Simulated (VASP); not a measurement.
Computed with PBE GGA, VASP's PBE PAW potentials (set 64) (plane waves; VASP 6.6.1).

VASP input:

File POSCAR:
```
HfS2
1
    1.7858150000    -3.0931220000     0.0000000000
    1.7858150000     3.0931220000     0.0000000000
    0.0000000000     0.0000000000     5.7559320000
Hf S
1 2
Direct
  0.0000000000   0.0000000000   0.0000000000
  0.3333330000   0.6666670000   0.2500000000
  0.6666670000   0.3333330000   0.7500000000
```

**KPOINTS**
```
Automatic
0
gamma
  8 8 5
0 0 0
```

INCAR:
```
# general
SYSTEM  = HfS2
PREC    = Accurate
ENCUT   = 300   # plane-wave cut-off (eV)
LREAL   = .FALSE.   # projection in real space or not
LASPH   = .TRUE.   # aspherical one-centre terms

# electronic loop
EDIFF   = 1E-6
NELM    = 100   # most electronic steps
ALGO    = Normal   # blocked Davidson
LMAXMIX = 6   # l cut-off of mixed one-centre charges

# smearing
ISMEAR  = -1   # Fermi-Dirac
SIGMA   = 0.01   # width (eV)

# functional
GGA     = PE

# ions
ISIF    = 2   # forces and stress, cell fixed

# output
LWAVE   = .FALSE.
LCHARG  = .FALSE.
```

POTCAR, in this order: Hf_pv S (PBE.64 set). Program: vasp_std.

### Question
What will the output report for the number of irreducible k-points (NKPTS), largest plane-wave count, number of space-group operations, FFT grid (NGX, NGY, NGZ)?

### Answer

| Item | Result |
|---|---|
| number of irreducible k-points (NKPTS) | 40 |
| largest plane-wave count | 762 |
| number of space-group operations | 12 |
| FFT grid (NGX, NGY, NGZ) | 20 × 20 × 36 |

The structure is a typed HfS2 crystal (P-3m1). The cell was not relaxed at this level: its lattice vectors are those of the typed crystal scaled by 0.98, and they stay fixed in the run.
